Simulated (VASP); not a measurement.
OSZICAR of a VASP run on FeCo (space group Pm-3m):

### OSZICAR
```
       N       E                     dE             d eps       ncg     rms          rms(c)
DAV:   1     0.499216503554E+02    0.49922E+02   -0.60186E+03 11512   0.945E+02
DAV:   2    -0.171227731886E+02   -0.67044E+02   -0.61210E+02 10600   0.190E+02
DAV:   3    -0.183548022552E+02   -0.12320E+01   -0.12217E+01 13112   0.343E+01
DAV:   4    -0.183703952057E+02   -0.15593E-01   -0.15591E-01 13904   0.303E+00
DAV:   5    -0.183705991954E+02   -0.20399E-03   -0.20399E-03 13472   0.294E-01    0.178E+01
DAV:   6    -0.169210279461E+02    0.14496E+01   -0.99586E+00 11104   0.607E+01    0.714E+00
DAV:   7    -0.171777717084E+02   -0.25674E+00   -0.29433E+00 13216   0.371E+01    0.108E+01
DAV:   8    -0.167631383874E+02    0.41463E+00   -0.20998E+00 13240   0.280E+01    0.413E+00
DAV:   9    -0.167449469495E+02    0.18191E-01   -0.51733E-02 14896   0.383E+00    0.191E+00
DAV:  10    -0.167310344542E+02    0.13912E-01   -0.57517E-03 15008   0.129E+00    0.325E-01
DAV:  11    -0.167309721254E+02    0.62329E-04   -0.66535E-04 12088   0.401E-01    0.924E-02
DAV:  12    -0.167309691084E+02    0.30170E-05   -0.66521E-05 13064   0.141E-01    0.455E-02
DAV:  13    -0.167309681393E+02    0.96914E-06   -0.11385E-05 13712   0.610E-02    0.217E-02
DAV:  14    -0.167309688857E+02   -0.74638E-06   -0.56062E-06  7640   0.438E-02
   1 F= -.16730969E+02 E0= -.16729957E+02  d E =-.202364E-02  mag=     4.4126
```

Which electronic solver shows in the log?

It is blocked Davidson (ALGO = Normal, or the opening steps of other solvers). The INCAR had ALGO = Normal.

How was spin treated?

Collinear spin (ISPIN = 2): the summary line carries one mag value, 4.41 μB in the cell.

Can the final energy be trusted as converged?

Self-consistency was reached. It stopped with EDIFF = 1E-6, NELM = 100 (PBEsol GGA, plane waves, VASP's PBE PAW potentials (set 64)).  The run has a spin-polarised start.

The structure comes from a computed database's FeCo entry; how it stands against other phases isn't given here. The cell was not relaxed at this level. The run is one of a series of settings (GGA = PS against the base run), some of them coarse on purpose.
